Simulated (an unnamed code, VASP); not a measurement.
# Cross-check of GeSe (honeycomb GeSe, 1 layer) between VASP and the unnamed code

One calculation is typed for both programs; each brings its own data sets. How far apart do they land? Of the first pair: The structure shown is the start of the unnamed-code relaxation below; VASP solves that cell, so the two are compared at the walk's first step.

Method: plane waves, with VASP 6.6.1 beside it; PBE, in the unnamed code.

**1. The structure**

The cell holds 2 atoms: 1 Se and 1 Ge. Its edges and angles: a = 3.670 Å, b = 3.670 Å, c = 17.450 Å, α = 90.0°, β = 90.0°, γ = 120.0°. Vacuum lies along c.

**2. The unnamed code: relaxation, PBE**

The unnamed code runs on its default PAW (the set named soft_2) files.

The two programs are compared at the cell with which this relaxation starts, whose forces are those of its first step.

The input, input.yaml:

```yaml
crystal:
  lattice:
    - [3.67, 0.0, 0.0]
    - [-1.835, 3.1783132319, 0.0]
    - [0.0, 0.0, 17.45]
  atoms:
    - { symbol: Se, position: [0.6666666667, 0.3333333333, 0.4584527221] }
    - { symbol: Ge, position: [0.3333333333, 0.6666666667, 0.5415472779] }
kpoints:
  mp_grid: { grid: [12, 12, 1] }
hamiltonian:
  xc: pbe
scf:
  occupations: { method: fermi_dirac, width: 0.05 }
  convergence: { dr2_threshold: 1.0e-08 }
efield:
  axis: 3
  dipole_correction: true
  ramp_position: 0.97
  ramp_width: 0.04
relax:
  f_tol: 0.01
  cell: { fix: [c, alpha, beta] }
output:
  write_potential: true
  write_density: true
  volumetric_format: npy
```

The run is started by

```sh
dft run input.yaml --threads 4 --pin off --max-ram 8192MiB --backend cpu --events-out ev --progress --plain --runs-dir out
```

Numbers of over 12 decimals in the logs are rounded to 6 here.

What it wrote:

```text
Warning: relax.cell: scf.convergence.dr2_threshold = 1e-8 eV is looser than the 2e-10 eV advised for a relaxation that steers and ends on the stress (1e-10 eV for each atom of the cell: 2). What an SCF threshold leaves in a stress goes as its square root, and in the free energy as the threshold itself, and one threshold admits the most on a small cell: [figures from the program's tests cut] Set scf.convergence.dr2_threshold to 2e-10 eV or tighter. The threshold is an SCF's pass mark: one that does not reach it within its budget of iterations ends unconverged, or closes short of it on a stop that the run arms, and scf.convergence.dr2_threshold's page says what that costs each kind of run
Engine: dft, aarch64-unknown-linux-gnu
Pseudopotentials: kind: paw
Pseudopotential: Se, paw, valence charge 16, recommended cutoff 420 eV (normal), Se.paw
Pseudopotential: Ge, paw, valence charge 14, recommended cutoff 420 eV (normal), Ge.paw
Functional definition: PBE
  parameter kappa = 0.804
  parameter beta = 0.066725
  exchange = pbe_x(kappa = kappa, mu = beta*pi^2/3)
  correlation = pbe_c(beta = beta)
Crystal: 2 atoms, lattice volume = 203.544 Å³
Basis set: ecut = 420 eV, 3983 PW (Γ), exchange–correlation on 50×50×240 points (8 copies of the dense FFT grid, shifted against one another)
Bands: 19, of which v1, the nominal top of the filled ones, is band 15 counted from 1 (14 counted from 0)
Symmetry: 6 space group operations
Space group: P3m1 (ITA 156), of the structure as read, at distance tolerance 5.9e-5 Å
k-points: 19 of 144 (time reversal used)
Non-local potential: Se, projectors of the file, l = 0: 2, l = 1: 2, l = 2: 3, l = 3: 1
Non-local potential: Ge, projectors of the file, l = 0: 2, l = 1: 2, l = 2: 3, l = 3: 1
PAW form: soft (Blöchl's): semilocal exchange-correlation on the pseudo side does not see the compensation charge
PAW one-centre angular grid: Se, 590 points (default); XC on 64 Gauss nodes
PAW one-centre angular grid: Ge, 590 points (default); XC on 64 Gauss nodes
Initial density: superposition of atomic densities (neutral atoms: chi_scale 0, normalization atom), corrected by the library's trained network
Initial wavefunctions: pseudopotential atomic-orbital guess
Functional: x = pbe(κ = 0.804, μ = 0.219515), c = pbe(β = 0.066725)
SCF iter   1: F=—  HF=-9764.436965 eV  |F-HF|=—  |Δ(HF+E_count)|=         —  Δρ=9.96e-4  dr2=5.32e-3  ethr=1.77e-3  p=0.064 e·Å  D=5.70e-2 V/Å  ΔV_dip=-1.00 eV  dr2_dipole=2.27e-3  V_vac-E_F(+/−)=4.26/5.25 eV  ⟨swp⟩=6.9  Hψ=1942  notcnv=0
efield: sawtooth ramp at fractional position 0.9700 (set: `efield.ramp_position`, or a place that a band, a saddle search or an elastic batch's reference lends), width 0.0400; the density the first Hamiltonian is built on has a dipole p = 0.064 e·Å; the dipole correction subtracts the counter field D = 5.70e-2 V/Å, which shifts the + side's vacuum level by -1.00 eV against the − side's; the planar-averaged density in the ramp window peaks in size at 4.7e-5 e/Å³
preconditioner: auto → none  [insulator: Δε(μ)=2.321 eV  Ē_g=9.437 eV  σ=0.050 eV  W_gap=1.00  n_scr=16 (ndim 8)  ℏωp=8.2 eV  f_vac=0.705  D(μ)=0.00/eV (n_scr^D=0)  ε∞_Penn≈1.8]
SCF iter   2: F=—  HF=-9764.440362 eV  |F-HF|=—  |Δ(HF+E_count)|=   3.40e-3  Δρ=1.36e-3  dr2=2.47e-2  ethr=1.77e-5  p=0.028 e·Å  D=2.53e-2 V/Å  ΔV_dip=-0.44 eV  dr2_dipole=4.15e-3  V_vac-E_F(+/−)=4.49/4.93 eV  ⟨swp⟩=3.3  Hψ=784  notcnv=0
SCF iter   3: F=—  HF=-9764.437794 eV  |F-HF|=—  |Δ(HF+E_count)|=   2.57e-3  Δρ=6.31e-4  dr2=4.91e-3  ethr=1.77e-5  p=0.047 e·Å  D=4.20e-2 V/Å  ΔV_dip=-0.73 eV  dr2_dipole=1.68e-3  V_vac-E_F(+/−)=4.34/5.07 eV  ⟨swp⟩=2.8  Hψ=766  notcnv=0
SCF iter   4: F=—  HF=-9764.437322 eV  |F-HF|=—  |Δ(HF+E_count)|=   4.72e-4  Δρ=2.21e-4  dr2=3.31e-4  ethr=1.64e-5  p=0.037 e·Å  D=3.28e-2 V/Å  ΔV_dip=-0.57 eV  dr2_dipole=1.22e-4  V_vac-E_F(+/−)=4.38/4.95 eV  ⟨swp⟩=1.7  Hψ=392  notcnv=0
SCF iter   5: F=—  HF=-9764.437399 eV  |F-HF|=—  |Δ(HF+E_count)|=   7.70e-5  Δρ=5.77e-5  dr2=1.16e-5  ethr=1.10e-6  p=0.033 e·Å  D=2.89e-2 V/Å  ΔV_dip=-0.50 eV  dr2_dipole=3.02e-6  V_vac-E_F(+/−)=4.40/4.90 eV  ⟨swp⟩=2.0  Hψ=435  notcnv=0
SCF iter   6: F=—  HF=-9764.437431 eV  |F-HF|=—  |Δ(HF+E_count)|=   3.18e-5  Δρ=9.31e-6  dr2=1.78e-7  ethr=3.88e-8  p=0.032 e·Å  D=2.82e-2 V/Å  ΔV_dip=-0.49 eV  dr2_dipole=6.58e-10  V_vac-E_F(+/−)=4.40/4.89 eV  ⟨swp⟩=2.0  Hψ=496  notcnv=0
SCF iter   7: F=—  HF=-9764.437438 eV  |F-HF|=—  |Δ(HF+E_count)|=   7.17e-6  Δρ=2.96e-6  dr2=1.68e-8  ethr=5.94e-10  p=0.032 e·Å  D=2.81e-2 V/Å  ΔV_dip=-0.49 eV  dr2_dipole=5.45e-11  V_vac-E_F(+/−)=4.40/4.89 eV  ⟨swp⟩=2.3  Hψ=643  notcnv=0
[...]
SCF iter   4: F=—  HF=-9764.437717 eV  |F-HF|=—  |Δ(HF+E_count)|=   4.01e-6  Δρ=3.65e-5  dr2=1.34e-6  ethr=2.28e-7  p=0.031 e·Å  D=2.74e-2 V/Å  ΔV_dip=-0.48 eV  dr2_dipole=1.61e-8  V_vac-E_F(+/−)=4.41/4.89 eV  ⟨swp⟩=2.0  Hψ=417  notcnv=0
SCF iter   5: F=—  HF=-9764.437725 eV  |F-HF|=—  |Δ(HF+E_count)|=   7.87e-6  Δρ=6.42e-6  dr2=5.85e-8  ethr=4.45e-9  p=0.031 e·Å  D=2.73e-2 V/Å  ΔV_dip=-0.48 eV  dr2_dipole=6.82e-10  V_vac-E_F(+/−)=4.41/4.88 eV  ⟨swp⟩=2.0  Hψ=456  notcnv=0
SCF iter   6: F=-9764.437725 eV  HF=-9764.437725 eV  |F-HF|=5.51e-10  |Δ(HF+E_count)|=  1.60e-10  Δρ=1.39e-6  dr2=1.87e-9  ethr=3.33e-11  p=0.031 e·Å  D=2.73e-2 V/Å  ΔV_dip=-0.48 eV  dr2_dipole=3.41e-11  V_vac-E_F(+/−)=4.41/4.88 eV  ⟨swp⟩=8.5  Hψ=2006  notcnv=0
SCF 3 converged in 6 iterations: F = -9764.437725 eV  dr2 = 1.87e-9
relax step   3: F+E_penalty+E_count = -9764.43772519 eV  Δ(F+E_penalty+E_count) = -2.867e-4 eV  max|allowed force component| = 1.213e-3 eV/Å  Δτ_max = 0.0037 Å  P = -0.006 GPa  Ω = 203.569 Å³  energy of the carried Pulay correction = -7.081e-7 eV  fix = [c, alpha, beta]  reactions: c -0.002 GPa  (6 SCF iters, accepted)
Initial wavefunctions: pseudopotential atomic-orbital guess (no wavefunctions were taken with the density)
iter 1 solved again at ethr=1.54e-7 eV; its pass at ethr=3.10e-3 eV (dr2=4.62e-5 eV) is discarded
SCF iter   1: F=—  HF=-9764.436094 eV  |F-HF|=—  |Δ(HF+E_count)|=         —  Δρ=7.52e-5  dr2=2.51e-7  ethr=1.54e-7  p=0.031 e·Å  D=2.73e-2 V/Å  ΔV_dip=-0.48 eV  dr2_dipole=3.14e-9  V_vac-E_F(+/−)=4.41/4.88 eV  ⟨swp⟩=3.6  Hψ=2851  notcnv=0
efield: sawtooth ramp at fractional position 0.9700 (set: `efield.ramp_position`, or a place that a band, a saddle search or an elastic batch's reference lends), width 0.0400; the density the first Hamiltonian is built on has a dipole p = 0.031 e·Å; the dipole correction subtracts the counter field D = 2.73e-2 V/Å, which shifts the + side's vacuum level by -0.48 eV against the − side's; the planar-averaged density in the ramp window peaks in size at 1.5e-5 e/Å³
preconditioner: auto → none  [insulator: Δε(μ)=2.305 eV  Ē_g=9.475 eV  σ=0.050 eV  W_gap=1.00  n_scr=16 (ndim 8)  ℏωp=8.2 eV  f_vac=0.705  D(μ)=0.00/eV (n_scr^D=0)  ε∞_Penn≈1.8]
SCF iter   2: F=—  HF=-9764.437150 eV  |F-HF|=—  |Δ(HF+E_count)|=   1.06e-3  Δρ=3.77e-5  dr2=1.56e-7  ethr=8.36e-10  p=0.031 e·Å  D=2.74e-2 V/Å  ΔV_dip=-0.48 eV  dr2_dipole=2.93e-8  V_vac-E_F(+/−)=4.41/4.89 eV  ⟨swp⟩=3.0  Hψ=643  notcnv=0
SCF iter   3: F=—  HF=-9764.437576 eV  |F-HF|=—  |Δ(HF+E_count)|=   4.26e-4  Δρ=1.76e-5  dr2=9.86e-7  ethr=5.22e-10  p=0.031 e·Å  D=2.72e-2 V/Å  ΔV_dip=-0.48 eV  dr2_dipole=2.19e-7  V_vac-E_F(+/−)=4.41/4.88 eV  ⟨swp⟩=3.5  Hψ=610  notcnv=0  recentre
SCF iter   4: F=—  HF=-9764.437715 eV  |F-HF|=—  |Δ(HF+E_count)|=   1.39e-4  Δρ=2.68e-6  dr2=2.61e-9  ethr=3.33e-11  p=0.031 e·Å  D=2.73e-2 V/Å  ΔV_dip=-0.48 eV  dr2_dipole=4.03e-10  V_vac-E_F(+/−)=4.41/4.88 eV  ⟨swp⟩=9.9  Hψ=2536  notcnv=0
SCF iter   5: F=-9764.437726 eV  HF=-9764.437725 eV  |F-HF|=9.38e-7  |Δ(HF+E_count)|=   9.78e-6  Δρ=5.65e-7  dr2=3.84e-10  ethr=8.71e-12  p=0.031 e·Å  D=2.73e-2 V/Å  ΔV_dip=-0.48 eV  dr2_dipole=4.14e-11  V_vac-E_F(+/−)=4.41/4.88 eV  ⟨swp⟩=8.3  Hψ=2137  notcnv=0
SCF 4 converged in 5 iterations: F = -9764.437726 eV  dr2 = 3.84e-10
relax step   4: F+E_penalty+E_count = -9764.43772583 eV  Δ(F+E_penalty+E_count) = -6.428e-7 eV  max|allowed force component| = 1.194e-3 eV/Å  Δτ_max = 0.0000 Å  P = -0.006 GPa  Ω = 203.569 Å³  fix = [c, alpha, beta]  reactions: c -0.001 GPa  stress off target by 8.95e-3 GPa on what of the cell is left free  SCF on the basis re-selected at this cell (its energy is not comparable with the rows above)  (5 SCF iters)
basis re-selected at this cell: Δ(F+E_penalty+E_count) = -6.428e-7 eV, ΔP = +0.000 GPa vs the last step (what re-selecting the basis moved, of the pressure what is left beyond the Pulay correction that the steps carried, after the strain that the cell walked since its last selection, with what the two solves' SCF thresholds leave and, on support functions, any second-order correction that the steps lacked; it is no m [...]
WARN: The output density's exchange-correlation potential varies sharply where the density is thin. Do not read a vacuum level from v_tot or v_xc, or from such a field of the output density. On a cell that repeats whose density bears no net charge and no dipole along the vacuum's axis use v_es (v_loc + v_h of the components); under efield.dipole_correction with no amplitude use v_es + v_field, which holds any externa [...]
SCF converged after 5 iterations
Free energy (F): -9764.437726 eV
Harris-Foulkes:  -9764.437725 eV  (|F-HF|=9.38e-7)
Internal energy: -9764.437726 eV  (E = F + TS)
E sigma→0 (E₀):  -9764.437726 eV
Fermi energy:    -1.569339 eV
Dipole field:    D = 0.027337 V/Å  (p = 0.030753 e·Å, saw-weighted, corrected)
Work function:   Φ+ = 4.4079 eV   Φ− = 4.8849 eV
Levels:          The Fermi level and band energies are counted from a zero that moves with the ramp; work functions are not
--- Per-component energies (eV) ---
  E_band       = -832.617398
  E_kinetic    = 226.970052
  E_local      = -18737.988096  (includes V_loc(G=0)·N_el)
  E_nonlocal   = -180.816833
  E_hartree    = 9053.334498
  E_xc         = -178.724045
  E_vxc        = -161.057847  (∫ρ·V_xc dr)
  E_paw        = -3926.964493  (= ΣΔE_a)
  E_vpaw       = -86.292360  (= ΣTr[D̂ρ^β])
  E_aug_tail   = -0.000283  (compensation charges beyond the density's cutoff)
  E_efield     = 0.000420  (sawtooth field / dipole correction)
  E_vefield    = -0.102833  (∫n·V_field dr)
  E_ewald      = 3979.751054
  E_smearing   = -0.000000  (= −TS)
  E_closure    = -0.000000  (closes the sum)
  Σ components = -9764.437726   (vs F -9764.437726, Δ=0.00e0)
--- Forces (eV/Å), atoms counted from 1 ---
  atom   1  Se     0.00000000    -0.00000000     0.00119350
  atom   2  Ge     0.00000000    -0.00000000    -0.00119368
  max |Σ_I F_I| component: 1.82e-7 eV/Å
--- Stress (GPa, compression-positive) ---
       -0.008948      -0.000000       0.000000
       -0.000000      -0.008948       0.000000
        0.000000       0.000000      -0.001316
  P = ⅓ Tr σ = -0.0064 GPa (-0.064 kbar)
--- Band table (eV; the first three rows and the last of 19) ---
  k-point 0: bands = [... 11 lower, -9.0563, -2.9779, -2.8317, -2.8317, -0.2530, 1.8531, 1.8531, 2.5567]
  k-point 1: bands = [... 11 lower, -9.0363, -3.5090, -2.9641, -2.8655, 0.1849, 1.6160, 1.9759, 2.6779]
  k-point 2: bands = [... 11 lower, -9.0115, -4.5451, -3.2842, -2.7954, 0.2366, 1.7152, 2.2212, 3.0167]
  k-point 18: bands = [... 11 lower, -9.9203, -6.3632, -4.7691, -3.6471, -0.1686, 1.8472, 2.5385, 5.8141]
--- Relaxed structure (3 steps of the walk, 2 accepted, 1 SCFs on fresh bases) ---
  F+E_penalty+E_count = -9764.43772583 eV   max|allowed force component| = 1.194e-3 eV/Å   (the final SCF, on the basis selected at the relaxed cell)
  cell:  # Å, volume = 203.5693 Å³
    - [3.670228, 0.0, 0]
    - [-1.835114, 3.178511, 0]
    - [0, 0, 17.45]
  atoms:
    - { symbol: Se, position: [0.666667, 0.333333, 0.458667] }
    - { symbol: Ge, position: [0.333333, 0.666667, 0.541333] }
```

Run time: 5.5 s. Hardware: 4 threads of Arm Neoverse V2, shared host; peak memory 0.48 GiB.

In the SCF lines HF is the Harris–Foulkes energy and dr2 the Hartree energy of the density residual, in eV; the loop may stop once dr2 is under the threshold and the program's other checks hold. Hψ counts applications of the Hamiltonian.

**3. VASP: single point, PBE, start cell, pair 1**

The same cell, functional, mesh and smearing now go to VASP, with its own data sets.

Lines of VASP's logs that name or quote its potential files are left out.

The input, INCAR:

```
SYSTEM = GeSe
PREC = Accurate
ENCUT = 410
EDIFF = 1E-06
NELM = 120
ISMEAR = -1
SIGMA = 0.05
LREAL = .FALSE.
ALGO = Normal
GGA = PE
NBANDS = 16
LORBIT = 11
LWAVE = .FALSE.
LCHARG = .FALSE.
ISIF = 2
LDIPOL = .TRUE.
IDIPOL = 3
DIPOL = 0.5 0.5 0.5
LVHAR = .TRUE.
LASPH = .TRUE.
GGA_COMPAT = .FALSE.
EFERMI = MIDGAP
NELMDL = -8
```

The input, POSCAR:

```
GeSe
1.0
    3.6700000000      0.0000000000      0.0000000000
   -1.8350000000      3.1783130000      0.0000000000
    0.0000000000      0.0000000000     17.4500000000
Se Ge
1 1
Direct
    0.6666667191      0.3333334382      0.4584527221
    0.3333332809      0.6666665618      0.5415472779
```

The input, KPOINTS:

```
Automatic mesh
0
Gamma
12 12 1
0 0 0
```

The projector-augmented-wave data sets are Se and Ge_d (PBE family, release 64).

The run is started by

```sh
mpirun -np 1 vasp_std
```

What it wrote:

```text
[banner, memory and clock lines left out]
running    1 mpi-ranks, on    1 nodes
 distrk:  each k-point on    1 cores,    1 groups
 distr:  one band on    1 cores,    1 groups

 POSCAR found type information on POSCAR SeGe
 POSCAR found :  2 types and       2 ions
 LDA part: xc-table for (Slater+PW92), standard interpolation
 POSCAR, INCAR and KPOINTS ok, starting setup
 FFT: planning ... GRIDC
 FFT: planning ... GRID_SOFT
 FFT: planning ... GRID
 WAVECAR not read
 entering main loop
       N       E                     dE             d eps       ncg     rms          rms(c)
DAV:   1     0.119197403366E+03    0.11920E+03   -0.85417E+03   616   0.112E+03
DAV:   2     0.706252001203E+01   -0.11213E+03   -0.10954E+03   760   0.247E+02
DAV:   3    -0.803639649144E+01   -0.15099E+02   -0.15059E+02   816   0.990E+01
DAV:   4    -0.848036140317E+01   -0.44396E+00   -0.44375E+00   704   0.198E+01
DAV:   5    -0.850605437515E+01   -0.25693E-01   -0.25693E-01   968   0.477E+00
DAV:   6    -0.850626215213E+01   -0.20778E-03   -0.20778E-03   752   0.357E-01
DAV:   7    -0.850627755681E+01   -0.15405E-04   -0.15405E-04   968   0.100E-01
DAV:   8    -0.850627776003E+01   -0.20322E-06   -0.20325E-06   704   0.934E-03    0.344E+00
DAV:   9    -0.840375167917E+01    0.10253E+00   -0.43415E-01   896   0.340E+00    0.228E+00
DAV:  10    -0.839098937430E+01    0.12762E-01   -0.96391E-02   664   0.181E+00    0.673E-01
DAV:  11    -0.838925872804E+01    0.17306E-02   -0.15161E-02   832   0.750E-01    0.134E-01
DAV:  12    -0.838887853266E+01    0.38020E-03   -0.18087E-03   808   0.268E-01    0.626E-02
DAV:  13    -0.838881270327E+01    0.65829E-04   -0.52234E-04   800   0.130E-01    0.319E-02
DAV:  14    -0.838880022537E+01    0.12478E-04   -0.11719E-04   784   0.662E-02    0.120E-02
DAV:  15    -0.838881348123E+01   -0.13256E-04   -0.35889E-05   768   0.342E-02    0.758E-03
DAV:  16    -0.838887011930E+01   -0.56638E-04   -0.27816E-05   712   0.176E-02    0.393E-03
DAV:  17    -0.838890615293E+01   -0.36034E-04   -0.72669E-06   632   0.105E-02    0.309E-03
DAV:  18    -0.838893749226E+01   -0.31339E-04   -0.36360E-06   632   0.737E-03    0.145E-03
DAV:  19    -0.838894937396E+01   -0.11882E-04   -0.73674E-07   584   0.822E-03    0.974E-04
DAV:  20    -0.838896395853E+01   -0.14585E-04   -0.11534E-06   584   0.319E-03    0.943E-04
DAV:  21    -0.838896953232E+01   -0.55738E-05   -0.13337E-07   592   0.174E-03    0.350E-04
DAV:  22    -0.838897609858E+01   -0.65663E-05   -0.55251E-07   576   0.159E-03    0.277E-04
DAV:  23    -0.838897698359E+01   -0.88501E-06   -0.39266E-08   584   0.806E-04
   1 F= -.83889770E+01 E0= -.83889770E+01  d E =-.572791E-10
```

[end of part 1 of 2]

[Lines on the potential files, build, host, timing and source positions are cut from VASP's logs without a mark.]

[Logs are printed without paths, hosts, clocks, repeated set-up lines and the standing remarks that a program may print on its own settings, such as how far it seeks lower states.]

[Hosts, paths, dates, database ids (printed as entryN), source tags and the programs' standing remarks are cut or masked in the printed files.]

[VASP runs that did not converge can be left out without a line of their own.]
